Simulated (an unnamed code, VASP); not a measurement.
## Cross-check of Pt (zigzag Pt chain) between VASP and the unnamed code

Wanted: the spread between two codes on one cell, functional and k mesh. The cell is taken from a series of runs on this material, whose earlier steps may have relaxed, scaled, displaced or heated it; both programs get it as it stands.

Main program and level: unnamed code; plane waves, with VASP 6.6.1 beside it; PBE.

## 1. The starting structure

The cell holds 2 atoms: 2 Pt. Cell: a = 9.000 Å, b = 7.500 Å, c = 4.813 Å, α = 90.0°, β = 90.0°, γ = 90.0°. Vacuum lies along a and b. The structure's axis is c.

## 2. The unnamed code: relaxation of the atoms, PBE, pair 1

The unnamed code runs on its default PAW (the set named soft_2) files.

A relaxation sums small force errors into a geometry.

File input.yaml:

```yaml
crystal:
  lattice:
    - [9.0, 0.0, 0.0]
    - [0.0, 7.5, 0.0]
    - [0.0, 0.0, 4.812510758]
  atoms:
    - { symbol: Pt, position: [0.443957472, 0.5, 0.0], spin: 0.6 }
    - { symbol: Pt, position: [0.556042528, 0.5, 0.5], spin: 0.6 }
magnetization:
  spin_polarized: true
kpoints:
  mp_grid: { grid: [1, 1, 17] }
scf:
  occupations: { method: fermi_dirac, width: 0.05 }
hamiltonian:
  xc: pbe
relax:
  max_steps: 40
```

Launch:

```console
$ dft run input.yaml --threads 4 --pin off --max-ram 8192MiB --backend cpu --events-out ev --progress --plain --runs-dir out
```

Numbers of over 12 decimals in the logs are rounded to 6 here.

Log:

```text
Engine: dft, x86_64-unknown-linux-gnu
Pseudopotentials: kind: paw
Pseudopotential: Pt, paw, valence charge 18, recommended cutoff 420 eV (normal), Pt.paw
Functional definition: PBE
  parameter kappa = 0.804
  parameter beta = 0.066725
  exchange = pbe_x(kappa = kappa, mu = beta*pi^2/3)
  correlation = pbe_c(beta = beta)
Crystal: 2 atoms, lattice volume = 324.844 Å³
Basis set: ecut = 420 eV, 6315 PW (Γ), exchange–correlation on 128×108×72 points (8 copies of the dense FFT grid, shifted against one another)
Bands: 23, of which v1, the nominal top of the filled ones, is band 18 counted from 1 (17 counted from 0)
Symmetry: 8 space group operations
Space group: Pmma (ITA 51), of the structure as read, at distance tolerance 6.9e-5 Å
Magnetic group: BNS 51.289 (UNI 387), of the structure as read, at distance tolerance 6.9e-5 Å
k-points: 9 of 17
Non-local potential: Pt, projectors of the file, l = 0: 3, l = 1: 2, l = 2: 2, l = 3: 1
PAW form: soft (Blöchl's): semilocal exchange-correlation on the pseudo side does not see the compensation charge
PAW one-centre angular grid: Pt, 590 points (default); XC on 64 Gauss nodes
Initial density: superposition of atomic densities (neutral atoms: chi_scale 0, normalization atom)
Starting moments: Σ|m| = 1.2 μB on 2 of 2 sites
Initial wavefunctions: pseudopotential atomic-orbital guess
Functional: x = pbe(κ = 0.804, μ = 0.219515), c = pbe(β = 0.066725)
SCF iter   1: F=—  HF=-25040.392921 eV  |F-HF|=—  |Δ(HF+E_count)|=         —  Δρ=1.25e-2 (↑1.07e-2 ↓1.25e-2)  dr2=1.41e0  dr2_m=4.52e-2  M=1.175 μB ∫|m|=1.187 μB  β_m=0.30  ethr=3.10e-3  ⟨swp⟩=6.1  Hψ=1905  notcnv=0
Mixer restart at iter 1: flushing history
preconditioner: auto → LDOS  [metal: Δε(μ)=0.050 eV  Ē_g=5.023 eV  σ=0.050 eV  W_gap=0.24  n_scr=38 (ndim 8)  ℏωp=9.2 eV  f_vac=0.727  D(μ)=7.29/eV (n_scr^D=42)]
spin=Collinear: LDOS preconditioning applied to the charge; magnetization (m = ρ↑ − ρ↓) channel mixes plain (no charge-response kernel on spin).
SCF iter   2: F=—  HF=-25040.412670 eV  |F-HF|=—  |Δ(HF+E_count)|=   1.97e-2  Δρ=7.82e-3 (↑6.03e-3 ↓7.82e-3)  dr2=3.91e-1  dr2_m=2.95e-2  M=1.234 μB ∫|m|=1.246 μB  β_m=0.47  ethr=3.10e-3  ⟨swp⟩=3.0  Hψ=811  notcnv=0
SCF iter   3: F=—  HF=-25040.594463 eV  |F-HF|=—  |Δ(HF+E_count)|=   1.82e-1  Δρ=2.29e-3 (↑2.23e-3 ↓2.29e-3)  dr2=1.41e-2  dr2_m=8.78e-3  M=1.328 μB ∫|m|=1.348 μB  β_m=0.70  ethr=1.08e-3  ⟨swp⟩=2.1  Hψ=680  notcnv=0
SCF iter   4: F=—  HF=-25040.632690 eV  |F-HF|=—  |Δ(HF+E_count)|=         —  Δρ=1.76e-3 (↑1.76e-3 ↓1.48e-3)  dr2=1.91e-3  dr2_m=7.35e-3  M=1.507 μB ∫|m|=1.545 μB  β_m=0.70  ethr=3.91e-5  ⟨swp⟩=2.5  Hψ=868  notcnv=0
Mixer restart at iter 4: flushing history
SCF iter   5: F=—  HF=-25040.631832 eV  |F-HF|=—  |Δ(HF+E_count)|=   8.59e-4  Δρ=6.01e-4 (↑6.00e-4 ↓6.01e-4)  dr2=9.10e-5  dr2_m=1.04e-3  M=1.513 μB ∫|m|=1.558 μB  β_m=0.85  ethr=5.30e-6  ⟨swp⟩=2.3  Hψ=726  notcnv=0
SCF iter   6: F=—  HF=-25040.631938 eV  |F-HF|=—  |Δ(HF+E_count)|=   1.06e-4  Δρ=1.95e-4 (↑1.95e-4 ↓1.37e-4)  dr2=1.45e-4  dr2_m=4.85e-5  M=1.525 μB ∫|m|=1.576 μB  β_m=0.76  ethr=2.53e-7  ⟨swp⟩=2.1  Hψ=826  notcnv=0
SCF iter   7: F=—  HF=-25040.631908 eV  |F-HF|=—  |Δ(HF+E_count)|=   3.04e-5  Δρ=2.57e-5 (↑2.57e-5 ↓2.47e-5)  dr2=1.12e-6  dr2_m=1.51e-6  M=1.524 μB ∫|m|=1.577 μB  β_m=0.80  ethr=2.53e-7  ⟨swp⟩=2.5  Hψ=738  notcnv=0
SCF iter   8: F=—  HF=-25040.631911 eV  |F-HF|=—  |Δ(HF+E_count)|=   3.48e-6  Δρ=9.73e-6 (↑8.15e-6 ↓9.73e-6)  dr2=1.53e-7  dr2_m=2.05e-7  M=1.525 μB ∫|m|=1.578 μB  β_m=0.88  ethr=3.10e-9  ⟨swp⟩=2.4  Hψ=831  notcnv=0
SCF iter   9: F=-25040.631912 eV  HF=-25040.631912 eV  |F-HF|=1.15e-8  |Δ(HF+E_count)|=   5.69e-7  Δρ=2.24e-6 (↑2.24e-6 ↓1.84e-6)  dr2=4.07e-8  dr2_m=5.32e-9  M=1.525 μB ∫|m|=1.579 μB  ethr=4.26e-10  ⟨swp⟩=1.6  Hψ=1288  notcnv=0
SCF 1 converged in 9 iterations: F = -25040.631912 eV  dr2 = 4.07e-8
  greatest PAW one-centre occupation: 1.000 electrons in one spin orbital (limit 2), on the Pt atom at site 1 (counted from 0), in its partial waves of l = 0
relax step   1: F+E_penalty+E_count = -25040.63191178 eV  Δ(F+E_penalty+E_count) = +0.000e0 eV  max|allowed force component| = 1.147e0 eV/Å  Δτ_max = 0.0000 Å  (9 SCF iters, dr2 threshold 2.50e-6 eV, accepted)
[...]
relax step   2: F+E_penalty+E_count = -25040.79490588 eV  Δ(F+E_penalty+E_count) = -1.630e-1 eV  max|allowed force component| = 1.048e-1 eV/Å  Δτ_max = 0.1950 Å  (7 SCF iters, dr2 threshold 8.22e-5 eV, accepted)
[...]
relax step   3: F+E_penalty+E_count = -25040.79689869 eV  Δ(F+E_penalty+E_count) = -1.993e-3 eV  max|allowed force component| = 2.542e-2 eV/Å  Δτ_max = 0.0157 Å  (7 SCF iters, dr2 threshold 6.86e-7 eV, accepted)
[...]
relax step   4: F+E_penalty+E_count = -25040.79704078 eV  Δ(F+E_penalty+E_count) = -1.421e-4 eV  max|allowed force component| = 3.149e-3 eV/Å  Δτ_max = 0.0050 Å  (7 SCF iters, accepted)
SCF converged after 7 iterations
Magnetization: 1.2782 μB (18.6391 up, 17.3609 down)
Absolute magnetization: 1.2796 μB (∫|ρ↑−ρ↓|, with the PAW one-centre terms)
Spin contamination: 0.0027 ħ² per cell (⟨S²⟩ above its minimum at these occupations)
Per-site moments (μB) at R_I (Å): [(0.484412, 1.029268), (0.484412, 1.029268)]
Free energy (F): -25040.797041 eV
Harris-Foulkes:  -25040.797041 eV  (|F-HF|=1.16e-10)
Internal energy: -25040.756875 eV  (E = F + TS)
E sigma→0 (E₀):  -25040.776958 eV
Entropy (-TS):   -0.040166 eV (-20.083 meV/atom)
Fermi energy:    -3.470228 eV
--- Per-component energies (eV) ---
  E_band       = -1161.525414
  E_kinetic    = 1268.632754
  E_local      = -11200.176960  (includes V_loc(G=0)·N_el)
  E_nonlocal   = 403.857068
  E_hartree    = 4771.645262
  E_xc         = -516.311668
  E_vxc        = -595.207252  (∫ρ·V_xc dr)
  E_paw        = -18910.206511  (= ΣΔE_a)
  E_vpaw       = -581.921417  (= ΣTr[D̂ρ^β])
  E_aug_tail   = 0.000397  (compensation charges beyond the density's cutoff)
  E_ewald      = -858.197217
  E_smearing   = -0.040166  (= −TS)
  E_closure    = -0.000000  (closes the sum)
  Σ components = -25040.797041   (vs F -25040.797041, Δ=0.00e0)
--- Forces (eV/Å), atoms counted from 1 ---
  atom   1  Pt    -0.00314882     0.00000000     0.00000000
  atom   2  Pt     0.00314882     0.00000000     0.00000000
  max |Σ_I F_I| component: 0.00e0 eV/Å
--- Relaxed structure (4 steps of the walk, 4 accepted, 0 SCFs on fresh bases) ---
  F+E_penalty+E_count = -25040.79704078 eV   max|allowed force component| = 3.149e-3 eV/Å
  atoms:
    - { symbol: Pt, position: [0.463319, 0.5, 0.0] }
    - { symbol: Pt, position: [0.536681, 0.5, 0.5] }
```

Run time: 15 s. Hardware: 4 threads of Intel Xeon Platinum 8488C (Sapphire Rapids), shared host.

## 3. VASP: relaxation of the atoms, PBE, pair 1

The same cell, functional, mesh and smearing now go to VASP, with its own data sets.

Lines of VASP's logs that name or quote its potential files are left out.

File INCAR:

```
SYSTEM = Pt
PREC = Accurate
ENCUT = 450
EDIFF = 1E-07
NELM = 200
ISMEAR = -1
SIGMA = 0.05
LREAL = .FALSE.
ALGO = Normal
GGA = PE
NBANDS = 18
ISPIN = 2
MAGMOM = 0.48 0.48
LASPH = .TRUE.
LMAXMIX = 4
LORBIT = 11
LWAVE = .FALSE.
LCHARG = .FALSE.
ISIF = 2
IBRION = 2
NSW = 80
EDIFFG = -0.01
GGA_COMPAT = .FALSE.
NELMIN = 4
KPAR = 2
```

File POSCAR:

```
Pt
1.0
    9.0000000000      0.0000000000      0.0000000000
    0.0000000000      7.5000000000      0.0000000000
    0.0000000000      0.0000000000      4.8125107580
Pt
2
Direct
    0.4439574444      0.5000000000      1.0000000000
    0.5560425556      0.5000000000      0.5000000000
```

File KPOINTS:

```
Automatic mesh
0
Gamma
1 1 17
0 0 0
```

Potentials, in the order of the species: Pt (PBE family, release 64).

Launch:

```console
$ mpirun -np 2 vasp_std
```

Log:

```text
[banner, memory and clock lines left out]
running    2 mpi-ranks, on    1 nodes
 distrk:  each k-point on    1 cores,    2 groups
 distr:  one band on    1 cores,    1 groups

 POSCAR found type information on POSCAR Pt
 POSCAR found :  1 types and       2 ions
 LDA part: xc-table for (Slater+PW92), standard interpolation
 POSCAR, INCAR and KPOINTS ok, starting setup
 FFT: planning ... GRIDC
 FFT: planning ... GRID_SOFT
 FFT: planning ... GRID
 WAVECAR not read
 entering main loop
       N       E                     dE             d eps       ncg     rms          rms(c)
DAV:   1     0.114971177499E+03    0.11497E+03   -0.53602E+03   648   0.675E+02
DAV:   2     0.416438478387E+01   -0.11081E+03   -0.93462E+02  1018   0.116E+02
DAV:   3    -0.729585385871E+01   -0.11460E+02   -0.11131E+02   700   0.468E+01
DAV:   4    -0.744214681686E+01   -0.14629E+00   -0.14566E+00   708   0.573E+00
DAV:   5    -0.744493172530E+01   -0.27849E-02   -0.27846E-02   706   0.873E-01    0.655E+00
DAV:   6    -0.674075161758E+01    0.70418E+00   -0.21732E+00   682   0.845E+00    0.395E+00
DAV:   7    -0.674401337552E+01   -0.32618E-02   -0.99384E-02   662   0.156E+00    0.241E+00
DAV:   8    -0.671412004418E+01    0.29893E-01   -0.72622E-02   650   0.131E+00    0.131E+00
DAV:   9    -0.670559459756E+01    0.85254E-02   -0.15377E-02   652   0.561E-01    0.606E-01
DAV:  10    -0.673494443428E+01   -0.29350E-01   -0.80828E-03   700   0.465E-01    0.254E-01
DAV:  11    -0.678774947112E+01   -0.52805E-01   -0.14381E-02   694   0.491E-01    0.100E-01
DAV:  12    -0.679748401453E+01   -0.97345E-02   -0.22209E-03   674   0.172E-01    0.619E-02
DAV:  13    -0.680059561959E+01   -0.31116E-02   -0.11350E-03   678   0.105E-01    0.360E-02
DAV:  14    -0.680130213675E+01   -0.70652E-03   -0.14927E-04   654   0.495E-02    0.243E-02
DAV:  15    -0.680145425743E+01   -0.15212E-03   -0.40707E-05   662   0.344E-02    0.134E-02
DAV:  16    -0.680148539631E+01   -0.31139E-04   -0.15279E-05   658   0.210E-02    0.927E-03
DAV:  17    -0.680151374160E+01   -0.28345E-04   -0.55119E-06   656   0.134E-02    0.607E-03
DAV:  18    -0.680153154317E+01   -0.17802E-04   -0.54294E-06   654   0.105E-02    0.561E-03
DAV:  19    -0.680153963647E+01   -0.80933E-05   -0.32691E-06   662   0.852E-03    0.306E-03
DAV:  20    -0.680154050211E+01   -0.86564E-06   -0.62905E-07   662   0.490E-03    0.103E-03
DAV:  21    -0.680154112500E+01   -0.62289E-06   -0.33490E-07   652   0.383E-03    0.425E-04
DAV:  22    -0.680154149373E+01   -0.36873E-06   -0.37287E-07   664   0.447E-03    0.496E-04
DAV:  23    -0.680154151014E+01   -0.16410E-07   -0.51512E-07   650   0.523E-03
   1 F= -.68015415E+01 E0= -.67759149E+01  d E =-.680154E+01  mag=     1.5453
[...]
2 F= -.69011212E+01 E0= -.68758681E+01  d E =-.995797E-01  mag=     1.6493
[...]
3 F= -.69618322E+01 E0= -.69422356E+01  d E =-.160291E+00  mag=     1.3182
 curvature:  -0.73 expect dE=-0.138E-03 dE for cont linesearch -0.138E-03
 ZBRENT: interpolating
 opt :   3.0877  next Energy=    -6.962173 (dE=-0.161E+00)
 bond charge predicted
       N       E                     dE             d eps       ncg     rms          rms(c)
DAV:   1    -0.696145831590E+01    0.37380E-03   -0.67262E-01   648   0.406E+00    0.119E-01
DAV:   2    -0.696225887968E+01   -0.80056E-03   -0.85861E-03   656   0.625E-01    0.852E-02
DAV:   3    -0.696213939078E+01    0.11949E-03   -0.30270E-04   662   0.110E-01    0.625E-02
DAV:   4    -0.696205511742E+01    0.84273E-04   -0.22489E-04   654   0.752E-02    0.304E-02
DAV:   5    -0.696212642559E+01   -0.71308E-04   -0.18162E-05   654   0.238E-02    0.166E-02
DAV:   6    -0.696218448669E+01   -0.58061E-04   -0.50977E-06   664   0.120E-02    0.821E-03
DAV:   7    -0.696221882444E+01   -0.34338E-04   -0.55844E-06   652   0.107E-02    0.412E-03
DAV:   8    -0.696222684599E+01   -0.80216E-05   -0.14894E-06   672   0.487E-03    0.275E-03
DAV:   9    -0.696222846018E+01   -0.16142E-05   -0.41805E-07   650   0.327E-03    0.124E-03
DAV:  10    -0.696222862379E+01   -0.16361E-06   -0.62637E-08   538   0.191E-03    0.631E-04
DAV:  11    -0.696222865293E+01   -0.29147E-07   -0.36228E-08   506   0.142E-03
   4 F= -.69622287E+01 E0= -.69420624E+01  d E =-.160687E+00  mag=     1.3575
 curvature:  -1.80 expect dE=-0.117E-04 dE for cont linesearch -0.117E-04
 trial: gam= 0.00000 g(F)=  0.648E-05 g(S)=  0.000E+00 ort =-0.909E-03 (trialstep = 0.142E+01)
 search vector abs. value=  0.648E-05
 reached required accuracy - stopping structural energy minimisation
```

Hardware: 2 MPI ranks of AMD EPYC 9R45 (Zen 5), shared host.

OUTCAR, selected parts (step 3):

```text
ion  position               nearest neighbor table
   1  0.444  0.500  0.000-   2 2.61   2 2.61
   2  0.556  0.500  0.500-   1 2.61   1 2.61

  LATTYP: Found a simple orthorhombic cell.
 ALAT       =     4.8125107580
 B/A-ratio  =     1.5584380747
 C/A-ratio  =     1.8701256896

 Subroutine GETGRP returns: Found  8 space group operations
 (whereof  4 operations were pure point group operations)

The static configuration has the point symmetry C_2v.
 The point group associated with its full space group is D_2h.

 Found      9 irreducible k-points:

   k-points           NKPTS =      9   k-points in BZ     NKDIM =      9   number of bands    NBANDS=     18

   dimension x,y,z NGX =    64 NGY =   54 NGZ =   36
   dimension x,y,z NGXF=   128 NGYF=  108 NGZF=   72

   ENCUT  =  450.0 eV  33.07 Ry    5.75 a.u.  15.57 12.97  8.32*2*pi/ulx,y,z

   NELECT =      20.0000    total number of electrons

 k-points in reciprocal lattice and weights: Automatic mesh
   0.00000000  0.00000000  0.00000000       0.059
   0.00000000  0.00000000  0.05882353       0.118
   0.00000000  0.00000000  0.11764706       0.118
   0.00000000  0.00000000  0.17647059       0.118
   0.00000000  0.00000000  0.23529412       0.118
   0.00000000  0.00000000  0.29411765       0.118
   0.00000000  0.00000000  0.35294118       0.118
   0.00000000  0.00000000  0.41176471       0.118
   0.00000000  0.00000000  0.47058824       0.118

 average (electrostatic) potential at core
       1 -77.4165       2 -77.4165

 E-fermi :  -4.6054

 spin component 1
 k-point     1 :       0.0000    0.0000    0.0000
  band No.  band energies     occupation
    ...
      6      -5.7617      1.00000
      7      -5.7376      1.00000
      8      -5.6494      1.00000
      9      -5.4458      1.00000
     10      -5.0629      0.99989
     11      -4.4397      0.03509
     12      -1.4788      0.00000
     13      -0.7974      0.00000
     14       0.7640      0.00000
     15       0.9388      0.00000
    ...

 k-point     2 :       0.0000    0.0000    0.0588
  band No.  band energies     occupation
    ...
      6      -5.8889      1.00000
      7      -5.7440      1.00000
      8      -5.4668      1.00000
      9      -5.4654      1.00000
     10      -5.0423      0.99984
     11      -4.4694      0.06182
     12      -1.4491      0.00000
     13      -0.7483      0.00000
     14       0.4858      0.00000
     15       0.9597      0.00000
    ...

 k-point     3 :       0.0000    0.0000    0.1176
  band No.  band energies     occupation
    ...
      6      -5.8628      1.00000
      7      -5.6909      1.00000
      8      -5.5305      1.00000
      9      -5.3514      1.00000
     10      -4.9678      0.99929
     11      -4.5510      0.25215
     12      -1.3787      0.00000
     13      -0.6071      0.00000
     14      -0.1001      0.00000
     15       1.0223      0.00000
    ...

 k-point     4 :       0.0000    0.0000    0.1765
  band No.  band energies     occupation
    ...
      7      -5.6379      1.00000
      8      -5.6029      1.00000
      9      -5.3366      1.00000
     10      -4.8643      0.99440
     11      -4.6664      0.77224
     12      -1.4111      0.00000
     13      -0.6087      0.00000
     14      -0.3887      0.00000
     15       1.1262      0.00000
     16       2.3368      0.00000
    ...

 k-point     5 :       0.0000    0.0000    0.2353
  band No.  band energies     occupation
    ...
      7      -5.7616      1.00000
      8      -5.4821      1.00000
      9      -5.3719      1.00000
     10      -4.7964      0.97856
     11      -4.7889      0.97516
     12      -1.8805      0.00000
     13      -0.6196      0.00000
     14      -0.1097      0.00000
     15       1.2706      0.00000
     16       2.4594      0.00000
    ...

 k-point     6 :       0.0000    0.0000    0.2941
  band No.  band energies     occupation
    ...
      7      -5.6891      1.00000
      8      -5.4331      1.00000
      9      -5.3317      1.00000
     10      -4.9279      0.99842
     11      -4.7665      0.96170
     12      -2.5385      0.00000
     13      -0.3534      0.00000
     14       0.2158      0.00000
     15       1.4519      0.00000
     16       2.5488      0.00000
    ...

  Total       -0.0288533     -0.1798978     -8.2147637      0.0000000      0.0000000      0.0000000
  in kB       -0.1423085     -0.8872803    -40.5163367      0.0000000      0.0000000      0.0000000
  external PRESSURE =     -13.8486418 kB  Pullay stress =       0.0000000 kB

  energy-cutoff  :      450.00
  volume of cell :      324.84
      direct lattice vectors                 reciprocal lattice vectors
     9.000000000  0.000000000  0.000000000     0.111111111  0.000000000  0.000000000
     0.000000000  7.500000000  0.000000000     0.000000000  0.133333333  0.000000000
     0.000000000  0.000000000  4.812510758     0.000000000  0.000000000  0.207791743

 POSITION                                       TOTAL-FORCE (eV/Angst)
 -----------------------------------------------------------------------------------
      4.16685      3.75000      0.00000        -0.008197      0.000000      0.000000
      4.83315      3.75000      2.40626         0.008197      0.000000      0.000000
 -----------------------------------------------------------------------------------
    total drift:                                0.000000      0.000000     -0.000000

  FREE ENERGIE OF THE ION-ELECTRON SYSTEM (eV)
  ---------------------------------------------------
  free  energy   TOTEN  =        -6.9622286529 eV

  energy  without entropy=       -6.9218962317  energy(sigma->0) =       -6.94206244

 reached required accuracy - stopping structural energy minimisation

 total charge
# of ion       s       p       d       tot
------------------------------------------
    1        0.748   0.187   7.948   8.883
    2        0.748   0.187   7.948   8.883
--------------------------------------------------
tot          1.497   0.373  15.895  17.765

 magnetization (x)
# of ion       s       p       d       tot
------------------------------------------
    1        0.079   0.005   0.528   0.613
    2        0.079   0.005   0.528   0.613
--------------------------------------------------
tot          0.159   0.010   1.057   1.226

[... 6 further parts left out ...]
```

CONTCAR:

```
Pt
   1.00000000000000
     9.0000000000000000    0.0000000000000000    0.0000000000000000
     0.0000000000000000    7.5000000000000000    0.0000000000000000
     0.0000000000000000    0.0000000000000000    4.8125107580000002
  Pt
     2
Direct
     0.4629832342477898    0.5000000000000000    0.0000000000000000
     0.5370167657522102    0.5000000000000000    0.5000000000000000
```

The run keeps the 8 symmetry operations of its start, so it cannot find a distortion of lower symmetry.

## 4. Comparison

Known differences besides the potentials themselves: VASP starts from the moments at which the unnamed code ended; the data sets hold 36 valence electrons in the unnamed code (on its default PAW (the set named soft_2) files) and 20 in VASP; the cutoff is 420 eV in the unnamed code and 450 eV in VASP; site moments are counted in spheres of each program's own size. Total energies have different zeros and are not compared.

Compared:

```tsv
quantity	unnamed code	VASP	difference
volume (Å³)	324.84	324.84	+0.00 %
edge a after relaxation, in the typed setting (Å)	9.000	9.000	+0.00 %
edge b after relaxation, in the typed setting (Å)	7.500	7.500	+0.00 %
edge c after relaxation, in the typed setting (Å)	4.812	4.812	+0.00 %
total moment (μB)	1.28	1.36	-0.08
moment on Pt1 (μB)	0.48	0.61	-0.13
moment on Pt2 (μB)	0.48	0.61	-0.13
```

(Continued in part 2 of 2.)

[Lines on the potential files, build, host, timing and source positions are cut from VASP's logs without a mark.]

[Logs are printed without paths, hosts, clocks, repeated set-up lines and the standing remarks that a program may print on its own settings, such as how far it seeks lower states.]

[Hosts, paths, dates, database ids (printed as entryN), source tags and the programs' standing remarks are cut or masked in the printed files.]

[VASP runs that did not converge can be left out without a line of their own.]
